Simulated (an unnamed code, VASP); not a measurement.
# Al20Au7 in two plane-wave programs

Wanted: the spread between two codes on one cell, functional and k mesh. Of the first pair: The structure shown is the start of the unnamed-code relaxation below; VASP solves that cell, so the two are compared at the walk's first step.

Main program and level: unnamed code; plane waves, with VASP 6.6.1 beside it; PBEsol.

## Step 1: Set-up

The cell holds 27 atoms: 7 Au and 20 Al. Cell: a = 8.635 Å, b = 8.635 Å, c = 8.635 Å, α = 60.0°, β = 60.0°, γ = 60.0°. It derives from Al and Au. As first built, before any earlier steps moved the atoms or strained the cell (in the runner's words): kind random alloy; site Al; solute Au; x 0.2593; order random; lattice volume linear between typed atomic volumes.

## Step 2: unnamed code: relaxation, PBEsol

The unnamed code runs on its default PAW (the set named soft_2) files.

The two programs are compared at the cell with which this relaxation starts, whose forces are those of its first step.

Input file input.yaml:

```yaml
crystal:
  lattice:
    - [0.0, 6.1059998121, 6.1059998121]
    - [6.1059998121, 0.0, 6.1059998121]
    - [6.1059998121, 6.1059998121, 0.0]
  atoms:
    - { symbol: Au, position: [0.0, 0.0, 0.0] }
    - { symbol: Al, position: [0.0, 0.0, 0.3333333333] }
    - { symbol: Al, position: [0.0, 0.0, 0.6666666667] }
    - { symbol: Al, position: [0.0, 0.3333333333, 0.0] }
    - { symbol: Al, position: [0.0, 0.3333333333, 0.3333333333] }
    - { symbol: Al, position: [0.0, 0.3333333333, 0.6666666667] }
    - { symbol: Al, position: [0.0, 0.6666666667, 0.0] }
    - { symbol: Au, position: [0.0, 0.6666666667, 0.3333333333] }
    - { symbol: Al, position: [0.0, 0.6666666667, 0.6666666667] }
    - { symbol: Al, position: [0.3333333333, 0.0, 0.0] }
    - { symbol: Al, position: [0.3333333333, 0.0, 0.3333333333] }
    - { symbol: Au, position: [0.3333333333, 0.0, 0.6666666667] }
    - { symbol: Au, position: [0.3333333333, 0.3333333333, 0.0] }
    - { symbol: Au, position: [0.3333333333, 0.3333333333, 0.3333333333] }
    - { symbol: Al, position: [0.3333333333, 0.3333333333, 0.6666666667] }
    - { symbol: Al, position: [0.3333333333, 0.6666666667, 0.0] }
    - { symbol: Al, position: [0.3333333333, 0.6666666667, 0.3333333333] }
    - { symbol: Al, position: [0.3333333333, 0.6666666667, 0.6666666667] }
    - { symbol: Al, position: [0.6666666667, 0.0, 0.0] }
    - { symbol: Au, position: [0.6666666667, 0.0, 0.3333333333] }
    - { symbol: Al, position: [0.6666666667, 0.0, 0.6666666667] }
    - { symbol: Au, position: [0.6666666667, 0.3333333333, 0.0] }
    - { symbol: Al, position: [0.6666666667, 0.3333333333, 0.3333333333] }
    - { symbol: Al, position: [0.6666666667, 0.3333333333, 0.6666666667] }
    - { symbol: Al, position: [0.6666666667, 0.6666666667, 0.0] }
    - { symbol: Al, position: [0.6666666667, 0.6666666667, 0.3333333333] }
    - { symbol: Al, position: [0.6666666667, 0.6666666667, 0.6666666667] }
kpoints:
  mp_grid: { grid: [4, 4, 4] }
scf:
  occupations: { method: fermi_dirac, width: 0.08 }
  n_extra_bands: 27
hamiltonian:
  xc: pbesol
  pseudopotentials: { kind: paw }
output:
  forces: true
relax:
  f_tol: 0.04
  max_steps: 35
  cell: {}
```

The run is started by

```sh
> dft run input.yaml --threads 4 --pin off --max-ram 14336MiB --backend cpu --events-out ev --progress --plain --runs-dir out
```

Numbers of over 12 decimals in the logs are rounded to 6 here.

The log of the run:

```text
scf.n_extra_bands = 27 over 97 filled bands (N_el = 193.0): the run solves 124 bands
Engine: dft, x86_64-unknown-linux-gnu
Pseudopotentials: kind: paw
Pseudopotential: Au, paw, valence charge 19, recommended cutoff 420 eV (normal), Au.paw
Pseudopotential: Al, paw, valence charge 3, recommended cutoff 420 eV (normal), Al.paw
Functional definition: PBEsol
  exchange = pbesol_x
  correlation = pbesol_c
Crystal: 27 atoms, lattice volume = 455.303 Å³
Basis set: ecut = 420 eV, 8873 PW (Γ), exchange–correlation on 120×120×120 points (8 copies of the dense FFT grid, shifted against one another)
Bands: 124, of which v1, the nominal top of the filled ones, is band 97 counted from 1 (96 counted from 0)
Symmetry: 1 space group operations
Space group: P1 (ITA 1), of the structure as read, at distance tolerance 7.7e-5 Å
k-points: 36 of 64 (time reversal used)
Non-local potential: Au, projectors of the file, l = 0: 3, l = 1: 2, l = 2: 2, l = 3: 1
Non-local potential: Al, projectors of the file, l = 0: 2, l = 1: 2, l = 2: 1
PAW form: soft (Blöchl's): semilocal exchange-correlation on the pseudo side does not see the compensation charge
PAW frozen core: Au, regenerated for the run's functional, and the local potential with it (the file was generated under x = pbe(κ = 0.804, μ = 0.219515), c = pbe(β = 0.066725))
PAW frozen core: Al, regenerated for the run's functional, and the local potential with it (the file was generated under x = pbe(κ = 0.804, μ = 0.219515), c = pbe(β = 0.066725))
PAW one-centre angular grid: Au, 590 points (default); XC on 64 Gauss nodes
PAW one-centre angular grid: Al, 110 points (default); XC on 64 Gauss nodes
Initial density: superposition of atomic densities (neutral atoms: chi_scale 0, normalization atom), corrected by the library's trained network
Initial wavefunctions: pseudopotential atomic-orbital guess
Functional: x = pbesol(κ = 0.804, μ = 0.123457), c = pbesol(β = 0.046)
SCF iter   1: F=—  HF=-101544.112677 eV  |F-HF|=—  |Δ(HF+E_count)|=         —  Δρ=2.68e-3  dr2=1.02e-1  ethr=1.77e-3  ⟨swp⟩=6.7  Hψ=18388  notcnv=0  defer=163
preconditioner: auto → Kerker (q_TF=auto, 2.365 Å⁻¹)  [metal: Δε(μ)=0.012 eV  Ē_g=7.355 eV  σ=0.080 eV  W_gap=0.04  n_scr=112 (ndim 8)  ℏωp=20.4 eV  f_vac=0.000  D(μ)=11.18/eV (n_scr^D=64)]
SCF iter   2: F=—  HF=-101544.114627 eV  |F-HF|=—  |Δ(HF+E_count)|=   1.95e-3  Δρ=1.89e-3  dr2=5.45e-2  ethr=5.26e-5  ⟨swp⟩=1.2  Hψ=5155  notcnv=0  defer=196
SCF iter   3: F=—  HF=-101544.104063 eV  |F-HF|=—  |Δ(HF+E_count)|=   1.06e-2  Δρ=6.43e-4  dr2=4.57e-3  ethr=2.83e-5  ⟨swp⟩=3.0  Hψ=6734  notcnv=0  defer=196
SCF iter   4: F=—  HF=-101544.103316 eV  |F-HF|=—  |Δ(HF+E_count)|=   7.47e-4  Δρ=2.77e-4  dr2=2.44e-4  ethr=2.37e-6  ⟨swp⟩=2.3  Hψ=6173  notcnv=0  defer=196
SCF iter   5: F=—  HF=-101544.103273 eV  |F-HF|=—  |Δ(HF+E_count)|=   4.24e-5  Δρ=5.71e-5  dr2=3.13e-5  ethr=1.26e-7  ⟨swp⟩=2.0  Hψ=6438  notcnv=0  defer=196
SCF iter   6: F=—  HF=-101544.104022 eV  |F-HF|=—  |Δ(HF+E_count)|=   7.49e-4  Δρ=1.99e-5  dr2=3.49e-6  ethr=1.62e-8  ⟨swp⟩=2.8  Hψ=7324  notcnv=0  defer=196
SCF iter   7: F=—  HF=-101544.104022 eV  |F-HF|=—  |Δ(HF+E_count)|=   6.32e-7  Δρ=8.10e-6  dr2=4.57e-7  ethr=1.81e-9  ⟨swp⟩=2.7  Hψ=7410  notcnv=0  defer=196
SCF iter   8: F=-101544.104022 eV  HF=-101544.104022 eV  |F-HF|=1.43e-8  |Δ(HF+E_count)|=   1.29e-7  Δρ=1.22e-6  dr2=1.88e-8  ethr=5.18e-11  ⟨swp⟩=4.0  Hψ=13610  notcnv=0
SCF 1 converged in 8 iterations: F = -101544.104022 eV  dr2 = 1.88e-8
  greatest PAW one-centre occupation: 1.001 electrons in one spin orbital (limit 2), on the Au atom at site 12 (counted from 0), in its partial waves of l = 0
relax step   1: F+E_penalty+E_count = -101544.10402171 eV  Δ(F+E_penalty+E_count) = +0.000e0 eV  max|allowed force component| = 1.012e0 eV/Å  Δτ_max = 0.0000 Å  P = -4.210 GPa  Ω = 455.303 Å³  (8 SCF iters, dr2 threshold 1.00e-7 eV, accepted)
[...]
relax step  10: F+E_penalty+E_count = -101545.40448452 eV  Δ(F+E_penalty+E_count) = -1.265e-4 eV  max|allowed force component| = 2.164e-3 eV/Å  Δτ_max = 0.0025 Å  P = +0.005 GPa  Ω = 443.372 Å³  energy of the carried Pulay correction = -2.157e-5 eV  (6 SCF iters, dr2 threshold 6.40e-9 eV, accepted)
[...]
relax step  11: F+E_penalty+E_count = -101545.40449906 eV  Δ(F+E_penalty+E_count) = -1.454e-5 eV  max|allowed force component| = 2.169e-3 eV/Å  Δτ_max = 0.0000 Å  P = +0.005 GPa  Ω = 443.372 Å³  stress off target by 1.77e-2 GPa  SCF on the basis re-selected at this cell (its energy is not comparable with the rows above)  (4 SCF iters)
basis re-selected at this cell: Δ(F+E_penalty+E_count) = -1.454e-5 eV, ΔP = +0.000 GPa vs the last step (what re-selecting the basis moved, of the pressure what is left beyond the Pulay correction that the steps carried, after the strain that the cell walked since its last selection, with what the two solves' SCF thresholds leave and, on support functions, any second-order correction that the steps lacked; it is no m [...]
SCF converged after 4 iterations
Free energy (F): -101545.404499 eV
Harris-Foulkes:  -101545.404499 eV  (|F-HF|=2.04e-10)
Internal energy: -101545.258744 eV  (E = F + TS)
E sigma→0 (E₀):  -101545.331622 eV
Entropy (-TS):   -0.145755 eV (-5.398 meV/atom)
Fermi energy:    11.763018 eV
--- Per-component energies (eV) ---
  E_band       = -2372.920931
  E_kinetic    = 4695.984592
  E_local      = -24840.430922  (includes V_loc(G=0)·N_el)
  E_nonlocal   = 727.990732
  E_hartree    = 11084.520838
  E_xc         = -2384.900512
  E_vxc        = -2520.056858  (∫ρ·V_xc dr)
  E_paw        = -76044.484358  (= ΣΔE_a)
  E_vpaw       = -2605.462002  (= ΣTr[D̂ρ^β])
  E_aug_tail   = 0.009520  (compensation charges beyond the density's cutoff)
  E_ewald      = -14786.497770
  E_core_change = 2.549134  (= ΣΔE_core)
  E_smearing   = -0.145755  (= −TS)
  E_closure    = 0.000000  (closes the sum)
  Σ components = -101545.404499   (vs F -101545.404499, Δ=0.00e0)
--- Forces (eV/Å), atoms counted from 1 ---
  atom   1  Au    -0.00086771    -0.00034469    -0.00127249
  atom   2  Al     0.00012062     0.00022669     0.00054336
  atom   3  Al    -0.00132043    -0.00073510     0.00012279
  atom   4  Al    -0.00044400     0.00041523     0.00019113
  atom   5  Al    -0.00130664    -0.00000341     0.00124942
  atom   6  Al     0.00034263     0.00047921     0.00048194
  atom   7  Al    -0.00032690     0.00030192    -0.00216846
  atom   8  Au     0.00070684    -0.00098364     0.00066407
  atom   9  Al    -0.00049396    -0.00072529     0.00022385
  atom  10  Al     0.00088983     0.00007061     0.00080455
  atom  11  Al    -0.00062177    -0.00069941     0.00042432
  atom  12  Au    -0.00009384    -0.00057333     0.00098661
  atom  13  Au    -0.00001432     0.00075983    -0.00051709
  atom  14  Au     0.00054987     0.00021334    -0.00034373
  atom  15  Al     0.00120967     0.00129272    -0.00080755
  atom  16  Al    -0.00039923    -0.00005094    -0.00009480
  atom  17  Al     0.00035067    -0.00040385     0.00085545
  atom  18  Al    -0.00023163     0.00067894     0.00011705
  atom  19  Al     0.00052395    -0.00086275    -0.00125674
  atom  20  Au     0.00025497     0.00187066    -0.00041190
  atom  21  Al     0.00046265     0.00032282    -0.00003609
  atom  22  Au    -0.00044198    -0.00064648    -0.00065727
  atom  23  Al    -0.00042798    -0.00105411     0.00097861
  atom  24  Al     0.00080396     0.00011679    -0.00046948
  atom  25  Al     0.00015279     0.00086046    -0.00011254
  atom  26  Al     0.00004161    -0.00008029     0.00042066
  atom  27  Al     0.00058158    -0.00044472     0.00008623
  max |Σ_I F_I| component: 1.93e-6 eV/Å
--- Stress (GPa, compression-positive) ---
        0.004011      -0.010003      -0.011257
       -0.010003       0.002636      -0.007254
       -0.011257      -0.007254       0.008270
  P = ⅓ Tr σ = 0.0050 GPa (0.050 kbar)
--- Relaxed structure (9 steps of the walk, 9 accepted, 2 SCFs on fresh bases) ---
  F+E_penalty+E_count = -101545.40449906 eV   max|allowed force component| = 2.169e-3 eV/Å   (the final SCF, on the basis selected at the relaxed cell)
  cell:  # Å, volume = 443.3717 Å³
    - [-0.562657, 5.852471, 5.840998]
    - [5.796979, -0.480923, 5.759264]
    - [5.810133, 5.783891, -0.494077]
  atoms:
    - { symbol: Au, position: [0.00420772, 0.00945534, -0.010149] }
    - { symbol: Al, position: [-0.00600266, -0.00567402, 0.328323] }
    - { symbol: Al, position: [0.00980731, -0.00173405, 0.664928] }
    - { symbol: Al, position: [0.000256455, 0.337331, -0.00464336] }
    - { symbol: Al, position: [-0.00127526, 0.328225, 0.332903] }
    - { symbol: Al, position: [0.00239419, 0.333618, 0.663815] }
    - { symbol: Al, position: [-0.00243928, 0.675223, 0.010314] }
    - { symbol: Au, position: [-0.014095, 0.653564, 0.356570] }
    - { symbol: Al, position: [-0.00181348, 0.673596, 0.670347] }
    - { symbol: Al, position: [0.333874, -0.010630, 0.00849139] }
    - { symbol: Al, position: [0.333738, 0.010732, 0.339328] }
    - { symbol: Au, position: [0.351751, -0.039808, 0.691017] }
    - { symbol: Au, position: [0.322889, 0.330195, -0.00712825] }
    - { symbol: Au, position: [0.322777, 0.338912, 0.347449] }
    - { symbol: Al, position: [0.337676, 0.314593, 0.668735] }
    - { symbol: Al, position: [0.343591, 0.637539, 0.016806] }
    - { symbol: Al, position: [0.323123, 0.670463, 0.340215] }
    - { symbol: Al, position: [0.330292, 0.657351, 0.670121] }
    - { symbol: Al, position: [0.665380, 0.027967, -6.705706358794972e-5] }
    - { symbol: Au, position: [0.663825, -0.00559967, 0.337291] }
    - { symbol: Al, position: [0.670625, 0.00107871, 0.668117] }
    - { symbol: Au, position: [0.678542, 0.373748, -0.042170] }
    - { symbol: Al, position: [0.660114, 0.331223, 0.315421] }
    - { symbol: Al, position: [0.661334, 0.338252, 0.655261] }
    - { symbol: Al, position: [0.675544, 0.682180, -0.00670828] }
    - { symbol: Al, position: [0.664951, 0.662651, 0.331079] }
    - { symbol: Al, position: [0.668936, 0.675550, 0.654332] }
```

Wall time 12 min (4 threads of Intel Xeon at 2.50GHz (Skylake/Cascade Lake), shared host); peak memory 2.3 GiB.

The column dr2 measures how far the density is from self-consistency, as an energy; F and HF (Harris–Foulkes) agree once it is small.

[end of part 1 of 3]

[Lines on the potential files, build, host, timing and source positions are cut from VASP's logs without a mark.]

[Logs are printed without paths, hosts, clocks, repeated set-up lines and the standing remarks that a program may print on its own settings, such as how far it seeks lower states.]

[Hosts, paths, dates, database ids (printed as entryN), source tags and the programs' standing remarks are cut or masked in the printed files.]

[VASP runs that did not converge can be left out without a line of their own.]
